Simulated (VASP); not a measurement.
Output of a VASP run:

### OUTCAR
```
 ion  position               nearest neighbor table
   1  0.333  0.667  0.250-   2 2.48   2 2.48   2 2.48   2 2.48   2 2.48   2 2.48
   2  0.667  0.333  0.750-   1 2.48   1 2.48   1 2.48   1 2.48   1 2.48   1 2.48
  LATTYP: Found a hexagonal cell.
 ALAT       =     2.4388751985
 C/A-ratio  =     1.6737858936
 Subroutine PRICEL returns:
 Original cell was already a primitive cell.
 Subroutine GETGRP returns: Found 24 space group operations
The static configuration has the point symmetry D_3d.
 The point group associated with its full space group is D_6h.
The dynamic configuration has the point symmetry D_3d.
The overall configuration has the point symmetry D_3d.
 Subroutine INISYM returns: Found 24 space group operations
 Subroutine IBZKPT returns following result:
 Found    240 irreducible k-points:

 Following reciprocal coordinates:
            Coordinates               Weight
  0.000000  0.000000  0.000000      1.000000
  0.052632 -0.000000  0.000000      6.000000
  0.105263 -0.000000  0.000000      6.000000
  0.157895  0.000000  0.000000      6.000000
  0.210526 -0.000000  0.000000      6.000000
  0.263158  0.000000  0.000000      6.000000
  0.315789  0.000000  0.000000      6.000000
  0.368421  0.000000  0.000000      6.000000
  0.421053 -0.000000  0.000000      6.000000
  0.473684 -0.000000  0.000000      6.000000
  0.052632  0.052632  0.000000      6.000000
  0.105263  0.052632  0.000000     12.000000
  0.157895  0.052632  0.000000     12.000000
  0.210526  0.052632  0.000000     12.000000
  0.263158  0.052632  0.000000     12.000000
  0.315789  0.052632  0.000000     12.000000
  0.368421  0.052632  0.000000     12.000000
  0.421053  0.052632  0.000000     12.000000
  0.473684  0.052632  0.000000      6.000000
  0.105263  0.105263  0.000000      6.000000
  0.157895  0.105263  0.000000     12.000000
  0.210526  0.105263  0.000000     12.000000
  0.263158  0.105263  0.000000     12.000000
  0.315789  0.105263  0.000000     12.000000
  0.368421  0.105263  0.000000     12.000000
  0.421053  0.105263  0.000000     12.000000
  0.157895  0.157895  0.000000      6.000000
  0.210526  0.157895  0.000000     12.000000
  0.263158  0.157895  0.000000     12.000000
  0.315789  0.157895  0.000000     12.000000
  0.368421  0.157895  0.000000     12.000000
  0.421053  0.157895  0.000000      6.000000
  0.210526  0.210526  0.000000      6.000000
  0.263158  0.210526  0.000000     12.000000
  0.315789  0.210526  0.000000     12.000000
  0.368421  0.210526  0.000000     12.000000
  0.263158  0.263158  0.000000      6.000000
  0.315789  0.263158  0.000000     12.000000
  0.368421  0.263158  0.000000      6.000000
  0.315789  0.315789  0.000000      6.000000
   k-points           NKPTS =    240   k-points in BZ     NKDIM =    240   number of bands    NBANDS=     15
   number of dos      NEDOS =    601   number of ions     NIONS =      2
   total plane-waves  NPLWV =   7168
   dimension x,y,z NGX =    16 NGY =   16 NGZ =   28
   dimension x,y,z NGXF=    32 NGYF=   32 NGZF=   56
   ions per type =               2
   PREC   = accura    normal or accurate (medium, high low for compatibility)
   ISTART =      0    job   : 0-new  1-cont  2-samecut
   ICHARG =      2    charge: 1-file 2-atom 10-const
   ISPIN  =      2    spin polarized calculation?
   LNONCOLLINEAR =      F non collinear calculations
   LSORBIT =      F    spin-orbit coupling
   INIWAV =      1    electr: 0-lowe 1-rand  2-diag
   ENCUT  =  400.0 eV  29.40 Ry    5.42 a.u.   3.98  3.98  6.66*2*pi/ulx,y,z
   NELM   =    100;   NELMIN=  2; NELMDL= -5     # of ELM steps
   EDIFF  = 0.1E-06   stopping-criterion for ELM
   LREAL  =      F    real-space projection
   NLSPLINE    = F    spline interpolate recip. space projectors
   LMAXMIX     =    4 max onsite mixed and CHGCAR
   VOSKOWN=      0    Vosko Wilk Nusair interpolation
   EDIFFG = 0.1E-05   stopping-criterion for IOM
...
```

OSZICAR:
```
       N       E                     dE             d eps       ncg     rms          rms(c)
DAV:   1     0.629602801834E+02    0.62960E+02   -0.83716E+03 14856   0.164E+03
DAV:   2    -0.263156601646E+02   -0.89276E+02   -0.85018E+02 14477   0.263E+02
DAV:   3    -0.284621590291E+02   -0.21465E+01   -0.21161E+01 17291   0.573E+01
DAV:   4    -0.284865425646E+02   -0.24384E-01   -0.24375E-01 20447   0.475E+00
DAV:   5    -0.284867874947E+02   -0.24493E-03   -0.24523E-03 17427   0.408E-01    0.154E+01
DAV:   6    -0.249194083091E+02    0.35674E+01   -0.20589E+01 15520   0.101E+02    0.108E+01
DAV:   7    -0.238033861101E+02    0.11160E+01   -0.37570E+00 15226   0.400E+01    0.297E+00
DAV:   8    -0.237993230946E+02    0.40630E-02   -0.57008E-02 19177   0.365E+00    0.175E+00
DAV:   9    -0.237960147339E+02    0.33084E-02   -0.77141E-03 19269   0.149E+00    0.774E-01
DAV:  10    -0.237939792965E+02    0.20354E-02   -0.12132E-02 18369   0.238E+00    0.244E-01
DAV:  11    -0.237965988056E+02   -0.26195E-02   -0.44665E-03 21506   0.144E+00    0.199E-01
DAV:  12    -0.237980045148E+02   -0.14057E-02   -0.96509E-04 21340   0.566E-01    0.180E-01
DAV:  13    -0.237981463090E+02   -0.14179E-03   -0.56969E-04 18409   0.598E-01    0.517E-02
DAV:  14    -0.237982061880E+02   -0.59879E-04   -0.97129E-05 19048   0.231E-01    0.292E-02
DAV:  15    -0.237982012805E+02    0.49075E-05   -0.34926E-05 20167   0.141E-01    0.145E-02
DAV:  16    -0.237982465825E+02   -0.45302E-04   -0.74124E-06 18900   0.594E-02    0.693E-03
DAV:  17    -0.237982419969E+02    0.45856E-05   -0.81646E-07 16680   0.164E-02    0.316E-03
DAV:  18    -0.237982440510E+02   -0.20542E-05   -0.12124E-07  8363   0.810E-03    0.910E-04
DAV:  19    -0.237982453239E+02   -0.12728E-05   -0.45027E-08  7669   0.337E-03    0.416E-04
DAV:  20    -0.237982465234E+02   -0.11996E-05   -0.18067E-08  7599   0.264E-03    0.244E-04
DAV:  21    -0.237982465302E+02   -0.67139E-08   -0.23363E-09  7578   0.596E-04
   1 F= -.23798247E+02 E0= -.23798247E+02  d E =0.000000E+00  mag=     1.3607
       N       E                     dE             ncg
```

OUTCAR:
```
------------------------ aborting loop because EDIFF is reached ----------------------------------------
  FORCE on cell =-STRESS in cart. coord.  units (eV):
  Direction    XX          YY          ZZ          XY          YZ          ZX
  --------------------------------------------------------------------------------------
  Total        0.0669546      0.0669546     -0.0385736      0.0000000      0.0000000      0.0000000
  in kB        5.1014255      5.1014278     -2.9390098      0.0000000      0.0000000      0.0000000
  external PRESSURE =       2.4212812 kB  Pullay stress =       0.0000000 kB
  volume of cell :       21.03
      direct lattice vectors                 reciprocal lattice vectors
     2.438875198  0.000000000  0.000000000     0.410025081  0.236728036  0.000000000
    -1.219437599  2.112128364  0.000000000     0.000000000  0.473456073  0.000000000
     0.000000000  0.000000000  4.082154904     0.000000000  0.000000000  0.244968656
 POSITION                                       TOTAL-FORCE (eV/Angst)
 -----------------------------------------------------------------------------------
     -0.00000      1.40809      1.02054        -0.000000      0.000000      0.000000
      1.21944      0.70404      3.06162         0.000000      0.000000      0.000000
 -----------------------------------------------------------------------------------
    total drift:                               -0.000003      0.000002     -0.000028
  FREE ENERGIE OF THE ION-ELECTRON SYSTEM (eV)
  ---------------------------------------------------
  free  energy   TOTEN  =       -23.7982465302 eV

  energy  without entropy=      -23.7982465302  energy(sigma->0) =      -23.79824653

 total charge

# of ion       s       p       d       tot
------------------------------------------
    1        0.527   0.546   8.336   9.409
    2        0.527   0.546   8.336   9.409
--------------------------------------------------
tot          1.054   1.092  16.671  18.818

 magnetization (x)

# of ion       s       p       d       tot
------------------------------------------
    1       -0.009  -0.044   0.752   0.699
    2       -0.009  -0.044   0.752   0.699
--------------------------------------------------
tot         -0.018  -0.087   1.503   1.398
```
(Selected blocks of OUTCAR.)

POSCAR:
```
Ni
1
    2.4388751985    -0.0000000000     0.0000000000
   -1.2194375992     2.1121283641     0.0000000000
    0.0000000000    -0.0000000000     4.0821549035
Ni
2
Direct
  0.3333330000   0.6666670000   0.2500000000
  0.6666670000   0.3333330000   0.7500000000
```

**Question.** Write an INCAR and KPOINTS that could have produced this output.

**Answer.** This is not unique; one that fits is the input of the run itself, r2SCAN meta-GGA, plane waves, VASP's PBE PAW potentials (set 64).

File KPOINTS:
```
Automatic mesh
0
Gamma
19 19 10
0 0 0
```

### KPOINTS_OPT
```
k-points along high-symmetry lines
6
Line-mode
Reciprocal
  0.000000   0.000000   0.000000 ! GAMMA
  0.500000   0.000000   0.000000 ! M

  0.500000   0.000000   0.000000 ! M
  0.333333   0.333333   0.000000 ! K

  0.333333   0.333333   0.000000 ! K
  0.000000   0.000000   0.000000 ! GAMMA

  0.000000   0.000000   0.000000 ! GAMMA
  0.000000   0.000000   0.500000 ! A

  0.000000   0.000000   0.500000 ! A
  0.500000   0.000000   0.500000 ! L

  0.500000   0.000000   0.500000 ! L
  0.333333   0.333333   0.500000 ! H

  0.333333   0.333333   0.500000 ! H
  0.000000   0.000000   0.500000 ! A

  0.500000   0.000000   0.500000 ! L
  0.500000   0.000000   0.000000 ! M

  0.333333   0.333333   0.500000 ! H
  0.333333   0.333333   0.000000 ! K
```

**INCAR**
```
SYSTEM = Ni
PREC = Accurate
ENCUT = 400
EDIFF = 1E-7
NELM = 100
ALGO = Normal
LREAL = .FALSE.
LASPH = .TRUE.
ISMEAR = -5
METAGGA = R2SCAN
LMIXTAU = .TRUE.
LMAXMIX = 4
ISPIN = 2
LORBIT = 11
LWAVE = .FALSE.
LCHARG = .FALSE.
NEDOS = 601
ISIF = 2
```

POTCAR, in this order: Ni (PBE.64 set). Program: vasp_std. The INCAR's line for the spin-polarised start is left out here.

The run has a spin-polarised start. For a metal the tetrahedron method with Blöchl corrections gives inexact stress and forces.

The structure comes from a computed database's Ni entry (P6_3/mmc); how it stands against other phases isn't given here. It was relaxed first.
